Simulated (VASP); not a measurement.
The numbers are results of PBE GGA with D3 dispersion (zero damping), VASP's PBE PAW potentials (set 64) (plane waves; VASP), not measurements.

The input files of a VASP run:

File POSCAR:
```
Li2S
3.9566780
  0.0000000000   0.7071067298   0.7071067298
  0.7071067298   0.0000000000   0.7071067298
  0.7071067298   0.7071067298   0.0000000000
Li S
2 1
Cartesian
  0.3535533649   0.3535533649   0.3535533649
  1.0606600947   1.0606600947   1.0606600947
  0.0000000000   0.0000000000   0.0000000000
```

### INCAR
```
IVDW = 11   ! D3, zero damping
SYSTEM = Li2S
ISIF = 2
LCHARG = .FALSE.
ISMEAR = 0   ! Gaussian
LWAVE = .FALSE.
SIGMA = 0.05
NELM = 100
LASPH = .TRUE.   ! aspherical one-centre terms
LREAL = .FALSE.   ! projection in real space or not
PREC = Accurate
ALGO = Normal
GGA = PE   ! PBE
ENCUT = 520   ! plane-wave cut-off (eV)
EDIFF = 1E-7   ! SCF stop (eV)
```

KPOINTS:
```
Automatic
0
G
 7 7 7
0 0 0
```

POTCAR, in this order: Li_sv S (PBE.64 set). Program: vasp_std.

Output

OSZICAR:
```
       N       E                     dE             d eps       ncg     rms          rms(c)
DAV:   1     0.401171182565E+02    0.40117E+02   -0.57586E+03   400   0.119E+03
DAV:   2    -0.616647935024E+01   -0.46284E+02   -0.43461E+02   504   0.195E+02
DAV:   3    -0.119658095629E+02   -0.57993E+01   -0.57780E+01   668   0.581E+01
DAV:   4    -0.122679870896E+02   -0.30218E+00   -0.30184E+00   632   0.142E+01
DAV:   5    -0.122729059712E+02   -0.49189E-02   -0.49185E-02   622   0.182E+00    0.400E+00
DAV:   6    -0.119803273736E+02    0.29258E+00   -0.63931E-01   430   0.364E+00    0.307E+00
DAV:   7    -0.119645673759E+02    0.15760E-01   -0.20110E-01   582   0.223E+00    0.185E+00
DAV:   8    -0.119747991115E+02   -0.10232E-01   -0.31707E-02   510   0.125E+00    0.572E-01
DAV:   9    -0.119741061055E+02    0.69301E-03   -0.23443E-03   524   0.275E-01    0.194E-01
DAV:  10    -0.119746465789E+02   -0.54047E-03   -0.11498E-03   438   0.215E-01    0.106E-01
DAV:  11    -0.119746383643E+02    0.82146E-05   -0.63463E-05   572   0.581E-02    0.254E-02
DAV:  12    -0.119746435490E+02   -0.51847E-05   -0.90847E-06   446   0.221E-02    0.580E-03
DAV:  13    -0.119746432497E+02    0.29924E-06   -0.45322E-07   648   0.596E-03    0.494E-03
DAV:  14    -0.119746431548E+02    0.94978E-07   -0.10163E-07   374   0.297E-03
   1 F= -.12556860E+02 E0= -.12556860E+02  d E =-.119541E-13
```

OUTCAR:
```
------------------------ aborting loop because EDIFF is reached ----------------------------------------
 Edisp (eV)   -0.58222
  FORCE on cell =-STRESS in cart. coord.  units (eV):
  Direction    XX          YY          ZZ          XY          YZ          ZX
  --------------------------------------------------------------------------------------
  Total       0.00543     0.00543     0.00543    -0.00000     0.00000     0.00000
  in kB       0.19848     0.19848     0.19848    -0.00000     0.00000     0.00000
  external pressure =        0.20 kB  Pullay stress =        0.00 kB
  volume of cell :       43.80
      direct lattice vectors                 reciprocal lattice vectors
     0.000000000  2.797793641  2.797793641    -0.178712251  0.178712251  0.178712251
     2.797793641  0.000000000  2.797793641     0.178712251 -0.178712251  0.178712251
     2.797793641  2.797793641  0.000000000     0.178712251  0.178712251 -0.178712251
 POSITION                                       TOTAL-FORCE (eV/Angst)
 -----------------------------------------------------------------------------------
      1.39890      1.39890      1.39890         0.000000      0.000000      0.000000
      4.19669      4.19669      4.19669        -0.000000      0.000000      0.000000
      0.00000      0.00000      0.00000         0.000000     -0.000000     -0.000000
 -----------------------------------------------------------------------------------
    total drift:                                0.000000     -0.000000      0.000000
  FREE ENERGIE OF THE ION-ELECTRON SYSTEM (eV)
  ---------------------------------------------------
  free  energy   TOTEN  =       -12.5568598475 eV

  energy  without entropy=      -12.5568598475  energy(sigma->0) =      -12.55685985
```
(Selected blocks of OUTCAR.)

**OUTCAR**
```
 val. band max:        1.8089466951   @ k =   0.0000   0.0000   0.0000

 cond. band min:       5.3136949818   @ k =   0.4286   0.4286   0.0000


 Fermi energy:         2.0526184658

 k-point     1 :       0.0000    0.0000    0.0000
  band No.  band energies     occupation
      1     -42.2744      2.00000
      2     -42.2216      2.00000
      3      -9.3626      2.00000
      4       1.8089      2.00000
      5       1.8089      2.00000
      6       1.8089      2.00000
      7       6.3686      0.00000
      8       8.0597      0.00000
      9       8.0597      0.00000
     10       8.0597      0.00000

 k-point     2 :       0.1429    0.0000    0.0000
  band No.  band energies     occupation
      1     -42.2714      2.00000
      2     -42.2239      2.00000
      3      -9.2829      2.00000
      4       1.0205      2.00000
      5       1.6872      2.00000
      6       1.6872      2.00000
      7       6.8909      0.00000
      8       8.3709      0.00000
      9       8.3709      0.00000
     10       8.5784      0.00000

 k-point     3 :       0.2857    0.0000    0.0000
  band No.  band energies     occupation
      1     -42.2635      2.00000
      2     -42.2307      2.00000
      3      -9.0886      2.00000
      4      -0.2848      2.00000
      5       1.4487      2.00000
      6       1.4487      2.00000
      7       7.6057      0.00000
      8       8.6511      0.00000
      9       8.6511      0.00000
     10       9.6859      0.00000

 k-point     4 :       0.4286    0.0000    0.0000
  band No.  band energies     occupation
      1     -42.2526      2.00000
      2     -42.2409      2.00000
      3      -8.9137      2.00000
      4      -1.1290      2.00000
      5       1.2839      2.00000
      6       1.2839      2.00000
      7       8.1062      0.00000
      8       8.4523      0.00000
      9       8.4523      0.00000
     10      10.4007      0.00000

 k-point     5 :       0.1429    0.1429    0.0000
...
```

The compound is Li2S in the antifluorite structure. It was relaxed first, which changed the volume by -6 %.
